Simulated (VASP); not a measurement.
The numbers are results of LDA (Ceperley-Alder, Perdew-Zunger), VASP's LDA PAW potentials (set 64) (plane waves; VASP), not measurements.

VASP input:

### INCAR
```
LREAL = .FALSE.
SIGMA = 0.1
NSW = 40   # most ionic steps
PREC = Accurate
PSTRESS = 450
LCHARG = .FALSE.
EDIFF = 1E-6   # SCF stop (eV)
EDIFFG = -0.02
LWAVE = .FALSE.
SYSTEM = ZrSe2
ENCUT = 500
ISMEAR = 1   # Methfessel-Paxton
LASPH = .TRUE.   # aspherical one-centre terms
ALGO = Normal   # blocked Davidson
LMAXMIX = 4   # l cut-off of mixed one-centre charges
IBRION = 2   # conjugate gradients
NELM = 100
ISIF = 3
```

File POSCAR:
```
ZrSe2
1.0
  1.5812178163  -2.7387543210   0.0000000000
  1.5812178163   2.7387543210   0.0000000000
  0.0000000000   0.0000000000   5.4412687650
Zr Se
1 2
Cart
  0.0000000000   0.0000000000   0.0000000000
  1.5812178163   0.9129199328   1.7277517849
  1.5812178163  -0.9129199328   3.7135169801
```

### KPOINTS
```
Automatic mesh
0
Gamma
11 11 6
0 0 0
```

POTCAR, in this order: Zr_sv Se (LDA.64 set). Program: vasp_std.

What will the output report for the number of irreducible k-points (NKPTS), largest plane-wave count, number of space-group operations, FFT grid (NGX, NGY, NGZ)?

```yaml
number of irreducible k-points (NKPTS): 84
largest_plane_wave_count: 1206
number_of_space_group_operations: 12
FFT grid (NGX, NGY, NGZ): 24 × 24 × 40
```

The compound is ZrSe2 in the 1T layered structure. It was relaxed first under an external pressure of 45 GPa.
